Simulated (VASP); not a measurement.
# Zn12H (a cell with a defect) in VASP: relaxation of the atoms with PBEsol

Aim: the relaxation of the atoms of Zn12H (a cell with a defect) with PBEsol.

Program: VASP 6.6.1. These are calculated values, not measurements. Logs are shortened: lines on timing, memory, paths and dates and some standing lists are left out, and cuts for length are marked.

### Step 1. The cell of the first run

The cell holds a defect, 13 atoms: a = 5.320 Å, b = 7.980 Å, c = 4.937 Å, α = 90.00°, β = 90.00°, γ = 120.00°.

### Step 2. Relaxation of the atoms, PBEsol

File INCAR:

```
SYSTEM = Zn12H
ALGO = Normal ; EDIFF = 1E-7
EDIFFG = -0.08 ; ENCUT = 520
GGA = PS ; IBRION = 2
ISIF = 2 ; ISMEAR = -1
LASPH = .True. ; LCHARG = .False.
LREAL = .False. ; LUSENCCL = .False.
LWAVE = .False. ; NELM = 100
NSW = 45 ; PREC = Accurate
SIGMA = 0.05
```

File KPOINTS:

```
k-points
0
Gamma
  2 2 2
  0 0 0
```

File POSCAR:

```
Zn12H
1.0
    5.3200000000      0.0000000000      0.0000000000
   -3.9900000000      6.9108830000      0.0000000000
    0.0000000000      0.0000000000      4.9369600000
Zn H
12 1
Direct
    0.0000000000      0.0000000000      0.0000000000
    0.1666667000      0.2222222000      0.5000000000
    0.0000000000      0.3333333000      0.0000000000
    0.1666667000      0.5555556000      0.5000000000
    0.0000000000      0.6666667000      0.0000000000
    0.1666667000      0.8888889000      0.5000000000
    0.5000000000      0.0000000000      0.0000000000
    0.6666667000      0.2222222000      0.5000000000
    0.5000000000      0.3333333000      0.0000000000
    0.6666667000      0.5555556000      0.5000000000
    0.5000000000      0.6666667000      0.0000000000
    0.6666667000      0.8888889000      0.5000000000
    0.3299571000      0.1132068000      0.2526925000
```

Potentials or basis: VASP PAW PBE potentials, release 64 (Zn, H).

Started as:

```console
cat potpaw_PBE.64/Zn/POTCAR potpaw_PBE.64/H/POTCAR > POTCAR
mpirun -np 1 vasp_std > vasp.out
```

OUTCAR:

```text
SYSTEM = Zn12H
   EDIFF = 1E-7
   EDIFFG = -0.08
   ENCUT = 520
   GGA = PS
   IBRION = 2
   ISIF = 2
   ISMEAR = -1
   LASPH = .True.
   LREAL = .False.
   NELM = 100
   NSW = 45
   PREC = Accurate

 ion  position               nearest neighbor table
   1  0.000  0.000  0.000-  13 1.97   5 2.66   3 2.66   9 2.66  11 2.66   7 2.66   7 2.66  12 2.91
                            12 2.91   2 2.91   2 2.91   6 2.91   6 2.91
   2  0.167  0.222  0.500-  13 1.94   6 2.66  12 2.66   8 2.66   8 2.66  10 2.66   4 2.66   9 2.91
                             9 2.91   1 2.91   1 2.91   3 2.91   3 2.91
   3  0.000  0.333  0.000-   1 2.66   7 2.66   9 2.66   9 2.66  11 2.66   5 2.66   8 2.91   8 2.91
                             2 2.91   2 2.91   4 2.91   4 2.91
   4  0.167  0.556  0.500-   6 2.66  12 2.66  10 2.66  10 2.66   8 2.66   2 2.66  11 2.91  11 2.91
                             5 2.91   5 2.91   3 2.91   3 2.91
   5  0.000  0.667  0.000-   1 2.66   7 2.66  11 2.66  11 2.66   9 2.66   3 2.66  10 2.91  10 2.91
                             6 2.91   6 2.91   4 2.91   4 2.91
   6  0.167  0.889  0.500-   2 2.66   4 2.66   8 2.66  10 2.66  12 2.66  12 2.66   7 2.91   7 2.91
                             5 2.91   5 2.91   1 2.91   1 2.91
   7  0.500  0.000  0.000-   9 2.66  11 2.66   3 2.66   5 2.66   1 2.66   1 2.66   6 2.91   6 2.91
                             8 2.91   8 2.91  12 2.91  12 2.91
   8  0.667  0.222  0.500-  12 2.66   6 2.66   2 2.66   2 2.66   4 2.66  10 2.66   3 2.91   3 2.91
                             7 2.91   7 2.91   9 2.91   9 2.91
   9  0.500  0.333  0.000-  13 1.97   7 2.66   1 2.66   3 2.66   3 2.66   5 2.66  11 2.66   2 2.91
                             2 2.91   8 2.91   8 2.91  10 2.91  10 2.91
  10  0.667  0.556  0.500-  12 2.66   6 2.66   4 2.66   4 2.66   2 2.66   8 2.66   5 2.91   5 2.91
                            11 2.91  11 2.91   9 2.91   9 2.91
  11  0.500  0.667  0.000-   7 2.66   1 2.66   5 2.66   5 2.66   3 2.66   9 2.66   4 2.91   4 2.91
                            12 2.91  12 2.91  10 2.91  10 2.91
  12  0.667  0.889  0.500-   8 2.66  10 2.66   2 2.66   4 2.66   6 2.66   6 2.66   1 2.91   1 2.91
                            11 2.91  11 2.91   7 2.91   7 2.91
  13  0.330  0.113  0.253-   2 1.94   1 1.97   9 1.97

  LATTYP: Found a simple monoclinic cell.
 ALAT       =     5.3200000000
 B/A-ratio  =     0.9280000000
 C/A-ratio  =     1.3228757068
 COS(beta)  =    -0.1889822292

  Lattice vectors:

 A1 = (   5.3200000000,   0.0000000000,   0.0000000000)
 A2 = (   0.0000000000,   0.0000000000,   4.9369600000)
 A3 = (  -1.3300000000,  -6.9108830000,   0.0000000000)

Analysis of symmetry for initial positions (statically):
=====================================================================
 Subroutine PRICEL returns:
 Original cell was already a primitive cell.

 Routine SETGRP: Setting up the symmetry group for a
 simple monoclinic supercell.

[... 138 lines left out ...]
   ISMEAR =    -1;   SIGMA  =   0.05  broadening in eV -4-tet -1-fermi 0-gaus
   EFERMI_NEDOS =   21; number of points for ismear=-14 and -15
   IALGO  =     38    algorithm
   IMIX   =      4    mixing-type and parameters
     AMIX     =   0.40;   BMIX     =  1.00
     AMIX_MAG =   1.60;   BMIX_MAG =  1.00
  volume/ion in A,a.u.               =      13.96        94.22
  Fermi-wavevector in a.u.,A,eV,Ry     =   1.519017  2.870525 31.394246  2.307412
  Thomas-Fermi vector in A             =   2.628059
   LORBIT       =      0    0 simple, 1 ext, 2 COOP (PROOUT), +10 PAW based schemes
   GGA     = PS    functional components
   LHFCALC =     F    Hartree Fock is set to
   AEXX    =    0.0000 exact exchange contribution
   IVDW    =     0    specifies the selected vdW correction
   LEPSILON=     F    determine dielectric tensor
   LRPA    =     F    only Hartree local field effects (RPA)
 conjugate gradient relaxation of ions
 non-spin polarized calculation
  energy-cutoff  :      520.00
  volume of cell :      181.51
 maximum number of plane-waves:      4912
 NGX is ok and might be reduce to    40
   NGX = 19   NGY = 29   NGZ = 19

--------------------------------------- Ionic step        1  -------------------------------------------

 number of electron     145.0000013 magnetization

 Free energy of the ion-electron system (eV)
  ---------------------------------------------------
  ext. energy  EPLUGINS =         0.00000000
  ---------------------------------------------------
  free energy    TOTEN  =       -21.55446782 eV

  energy without entropy =      -21.51850892  energy(sigma->0) =      -21.53648837

------------------------ aborting loop because EDIFF is reached ----------------------------------------

  FORCE on cell =-STRESS in cart. coord.  units (eV):
  Direction    XX          YY          ZZ          XY          YZ          ZX
  --------------------------------------------------------------------------------------
  -------------------------------------------------------------------------------------
  Total       -7.3972763     -6.6682706      8.3236715      3.7385039     -0.2432993      0.1351912
  in kB      -65.2946563    -58.8598319     73.4718093     32.9992175     -2.1475669      1.1933123
  external PRESSURE =     -16.8942263 kB  Pullay stress =       0.0000000 kB
[... 316 lines left out ...]
--------------------------------------- Ionic step        8  -------------------------------------------

 number of electron     145.0000000 magnetization

 Free energy of the ion-electron system (eV)
  ---------------------------------------------------
  ext. energy  EPLUGINS =         0.00000000
  ---------------------------------------------------
  free energy    TOTEN  =       -21.75517919 eV

  energy without entropy =      -21.72903412  energy(sigma->0) =      -21.74210666

 E-fermi :   2.9586     XC(G=0): -11.7969

 val. band max:        2.8652401664   @ k =   0.5000   0.5000   0.0000
 cond. band min:       3.0653184474   @ k =   0.0000   0.0000   0.5000
 fundamental gap:      0.2000782810
 Fermi energy:         2.9586034902

 k-point     1 :       0.0000    0.0000    0.0000
  band No.  band energies     occupation
      1      -7.7556      2.00000
      2      -5.6826      2.00000
      3      -5.5499      2.00000
      4      -5.3519      2.00000
      5      -5.3433      2.00000
      6      -5.2810      2.00000
[... 685 lines left out ...]
     83       8.3766      0.00000
     84       8.5123      0.00000
 [bands above 84 left out]

------------------------ aborting loop because EDIFF is reached ----------------------------------------

  FORCE on cell =-STRESS in cart. coord.  units (eV):
  Direction    XX          YY          ZZ          XY          YZ          ZX
  --------------------------------------------------------------------------------------
  -------------------------------------------------------------------------------------
  Total       -6.7973831     -7.6090984      8.1893475      3.9968517      0.5195828      0.2430222
  in kB      -59.9994885    -67.1643788     72.2861513     35.2796147      4.5862804      2.1451204
  external PRESSURE =     -18.2925720 kB  Pullay stress =       0.0000000 kB
[... 28 lines left out ...]
  FREE ENERGIE OF THE ION-ELECTRON SYSTEM (eV)
  ---------------------------------------------------
  free  energy   TOTEN  =       -21.7551791940 eV

  energy  without entropy=      -21.7290341164  energy(sigma->0) =      -21.74210666

 reached required accuracy - stopping structural energy minimisation
```

OSZICAR:

```text
N       E                     dE             d eps       ncg     rms          rms(c)
DAV:   1     0.124974661300E+04    0.12497E+04   -0.65793E+04  1392   0.265E+03
DAV:   2     0.126639878091E+03   -0.11231E+04   -0.10855E+04  1392   0.583E+02
DAV:   3    -0.176488026488E+02   -0.14429E+03   -0.14014E+03  1427   0.188E+02
[... 80 lines left out ...]
DAV:   4    -0.217551769719E+02    0.30958E-04   -0.79561E-05  1642   0.245E-01    0.173E-02
DAV:   5    -0.217551796717E+02   -0.26998E-05   -0.65502E-05  1513   0.733E-02    0.748E-03
DAV:   6    -0.217551791051E+02    0.56662E-06   -0.20155E-06  1633   0.313E-02    0.391E-03
DAV:   7    -0.217551791906E+02   -0.85469E-07   -0.21580E-06  1478   0.120E-02    0.156E-03
DAV:   8    -0.217551791940E+02   -0.34088E-08   -0.40996E-07  1446   0.103E-02
   8 F= -.21755179E+02 E0= -.21742107E+02  d E =-.515078E-02
```

CONTCAR:

```text
Zn12H
    1.000000000000000
     5.3200000000000003    0.0000000000000000    0.0000000000000000
    -3.9900000000000002    6.9108830000000001    0.0000000000000000
     0.0000000000000000    0.0000000000000000    4.9369600000000000
  Zn              H
    12     1
Direct
     0.9942897097682737    0.9988521773075658    0.9712615882682482
     0.1615490753427408    0.2204814134064451    0.5286142255277702
     0.0052017531975714    0.3396081663954744    0.0065567414249862
     0.1674391410229755    0.5552570566434732    0.4997252868635029
     0.0050350137805241    0.6686430318350476    0.0163198693209498
     0.1562987395315203    0.8781908725605676    0.5181919717800934
     0.5051994526313890    0.0019190827255028    0.9736457513296952
     0.6728004614572243    0.2229416910636373    0.5257533357873909
     0.5103061532252251    0.3437475871813638    0.9781190283157831
     0.6623740884582550    0.5541290806331826    0.4836641005297095
     0.4993744306957608    0.6667876129240895    0.0009895207351063
     0.6602588791053315    0.8822224473632552    0.4955212962190567
     0.3298304017832127    0.1137599799603822    0.2543297838977098

  0.00000000E+00  0.00000000E+00  0.00000000E+00
  0.00000000E+00  0.00000000E+00  0.00000000E+00
  0.00000000E+00  0.00000000E+00  0.00000000E+00
  0.00000000E+00  0.00000000E+00  0.00000000E+00
  0.00000000E+00  0.00000000E+00  0.00000000E+00
  0.00000000E+00  0.00000000E+00  0.00000000E+00
  0.00000000E+00  0.00000000E+00  0.00000000E+00
  0.00000000E+00  0.00000000E+00  0.00000000E+00
  0.00000000E+00  0.00000000E+00  0.00000000E+00
  0.00000000E+00  0.00000000E+00  0.00000000E+00
  0.00000000E+00  0.00000000E+00  0.00000000E+00
  0.00000000E+00  0.00000000E+00  0.00000000E+00
  0.00000000E+00  0.00000000E+00  0.00000000E+00
```

It took 3.3 min on 1 × NVIDIA H100 80GB with 1 thread of Intel Xeon Platinum 8481C at 2.70GHz (Sapphire Rapids), shared host; peak memory 1.3 GiB.

What came out:

```yaml
Free_energy: -21.7552 eV
Energy_gained_by_relaxing: 15.4 meV/atom
Ionic_steps: 8
Pressure_after_relaxing: -1.8 GPa
Largest_force_after_relaxing: 0.054 eV/Å
Band_gap_on_the_k_mesh: zero (an odd number of electrons rules out a gap without spin polarisation)
```

Forces in eV/Å, atoms in the order of the input:
```
Zn   0.001  0.014  0.045
Zn  -0.005  0.004 -0.014
Zn   0.018  0.006  0.023
Zn   0.017 -0.004  0.032
Zn   0.019  0.014 -0.002
Zn   0.010 -0.009  0.009
Zn   0.004 -0.004  0.004
Zn   0.004 -0.016 -0.051
Zn  -0.008  0.010 -0.023
Zn  -0.020 -0.017 -0.001
Zn  -0.017  0.008 -0.027
Zn  -0.014 -0.009 -0.011
H   -0.010  0.004  0.017
```

The path:
```tsv
step	energy change (eV)	largest force (eV/Å)	pressure (GPa)
1	0.0000	0.5970	-1.69
2	-0.0883	0.3886	-1.84
3	-0.1477	0.2234	-1.85
4	-0.1631	0.1640	-1.87
5	-0.1783	0.1563	-1.75
6	-0.1891	0.1173	-1.82
7	-0.1956	0.1001	-1.79
8	-0.2007	0.0536	-1.83
```

Final structure:
```yaml
crystal:
  lattice:
    - [5.32000, 0.00000, 0.00000]
    - [-3.99000, 6.91088, 0.00000]
    - [0.00000, 0.00000, 4.93696]
  atoms:
    - { symbol: Zn, position: [0.99429, 0.99885, 0.97126] }
    - { symbol: Zn, position: [0.16155, 0.22048, 0.52861] }
    - { symbol: Zn, position: [0.00520, 0.33961, 0.00656] }
    - { symbol: Zn, position: [0.16744, 0.55526, 0.49973] }
    - { symbol: Zn, position: [0.00504, 0.66864, 0.01632] }
    - { symbol: Zn, position: [0.15630, 0.87819, 0.51819] }
    - { symbol: Zn, position: [0.50520, 0.00192, 0.97365] }
    - { symbol: Zn, position: [0.67280, 0.22294, 0.52575] }
    - { symbol: Zn, position: [0.51031, 0.34375, 0.97812] }
    - { symbol: Zn, position: [0.66237, 0.55413, 0.48366] }
    - { symbol: Zn, position: [0.49937, 0.66679, 0.00099] }
    - { symbol: Zn, position: [0.66026, 0.88222, 0.49552] }
    - { symbol: H, position: [0.32983, 0.11376, 0.25433] }
```

Caveat: the k points lie up to 0.64 Å⁻¹ apart, too coarse for converged energies and pressures of a metal; the PAW data sets were made with another functional, which shifts forces and pressure a little; the relaxation stopped at a loose force limit of 0.08 eV/Å, so its end isn't a converged minimum.
